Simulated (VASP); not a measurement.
Input:

```xyz
12
Lattice="2.7378 0.0000 0.0000 0.0000 3.8718 0.0000 0.0000 0.0000 31.5511" Properties=species:S:1:pos:R:3 pbc="T T T"
Ir     0.0000     0.0000     8.2466
Ir     1.3689     1.9359     9.6155
Ir     0.0000     0.0000    10.9844
Ir     1.3689     1.9359    12.3533
Ir     0.0000     0.0000    13.7222
Ir     1.3689     1.9359    15.0911
Ir     0.0000     0.0000    16.4600
Ir     1.3689     1.9359    17.8289
Ir     0.0000     0.0000    19.1978
Ir     1.3689     1.9359    20.5667
Ir     0.0000     0.0000    21.9356
Ir     1.3689     1.9359    23.3045
```

All values below come from PBE GGA, VASP's PBE PAW potentials (set 64) (plane waves; VASP). Numerical set-up: PREC = Normal, EDIFF = 1E-5, 400 eV cut-off, 10×7×1 Γ-centred mesh, first-order Methfessel-Paxton smearing of 0.10 eV, potentials Ir.

Q: The ions are relaxed. Which structure does the run end with?

A: 
```xyz
12
Lattice="2.7378 0.0000 0.0000 0.0000 3.8718 0.0000 0.0000 0.0000 31.5511" Properties=species:S:1:pos:R:3 pbc="T T T"
Ir     0.0000     0.0000     8.3662
Ir     1.3689     1.9359     9.5362
Ir     0.0000     0.0000    11.0030
Ir     1.3689     1.9359    12.3489
Ir     0.0000     0.0000    13.7065
Ir     1.3689     1.9359    15.0815
Ir     0.0000     0.0000    16.4696
Ir     1.3689     1.9359    17.8447
Ir     0.0000     0.0000    19.2022
Ir     1.3689     1.9359    20.5482
Ir     0.0000     0.0000    22.0149
Ir     1.3689     1.9359    23.1849
```

Q: How much energy does the relaxation gain?

A: The energy (σ→0) changes by -21.5 meV/atom, in 14 ionic steps.

```csv
step,E(σ→0) (eV),max force (eV/Å),pressure (GPa),volume (Å³)
1,-102.1263,1.478,-3.31,334.45
2,-102.3428,0.469,-2.34,334.45
3,-102.3596,0.458,-1.88,334.45
4,-102.3795,0.148,-1.77,334.45
5,-102.3817,0.134,-1.71,334.45
6,-102.3835,0.039,-1.61,334.45
7,-102.3836,0.052,-1.59,334.45
8,-102.3836,0.056,-1.60,334.45
9,-102.3836,0.053,-1.59,334.45
10,-102.3840,0.033,-1.54,334.45
11,-102.3842,0.048,-1.47,334.45
12,-102.3843,0.037,-1.50,334.45
13,-102.3844,0.032,-1.54,334.45
14,-102.3845,0.021,-1.49,334.45
```

The cell is a thin slab with vacuum, built from Ir (fcc): (110) face.
